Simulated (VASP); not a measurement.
Given:

```
Br
1.0
    4.23959     0.00000     0.00000
   -2.11980     3.67160     0.00000
    0.00000     0.00000     5.28691
Br
3
Direct
  0.33412   0.00000   0.33333
  0.00000   0.33412   0.66667
  0.66588   0.66588   0.00000
```

Calculation: PBEsol GGA, VASP's PBE PAW potentials (set 64) (plane waves; VASP). Settings: 480 eV cut-off, 8×8×6 Γ-centred mesh, first-order Methfessel-Paxton smearing of 0.10 eV, potentials Br.

Each row applies one change to this cell, which was relaxed at other settings and keeps the small stress of the first row; at a fixed cut-off the stress holds a Pulay part, so it need not integrate to ΔE exactly. Stress is in GPa, positive when the cell is compressed.

| change | ΔE (meV/atom) | σxx | σyy | σzz | largest shear component, with its sign (GPa) | largest force (eV/Å) |
|---|---|---|---|---|---|---|
| none | 0.0 | 0.16 | 0.16 | 0.05 | 0.00 | 0.014 |
| isotropic strain of +0.5 % | 0.4 | -0.41 | -0.41 | -0.54 | 0.00 | 0.013 |
| biaxial strain of +3.0 % in the yz plane | 7.6 | -2.67 | -0.98 | -2.15 | -1.40 | 0.011 |
| atom 1 (Br) moved by 0.100 Å along z | 5.9 | 0.32 | 0.32 | 0.04 | -0.02 | 0.350 |

Failed runs are left out, and for metals the shear rows, which the mesh's noise covers.

The structure was generated: Br was put into the trigonal-Te type (P3_121) and relaxed to a nearly simple cubic metal without separate chains. This phase is hypothetical: real solid bromine is a crystal of Br₂ molecules.
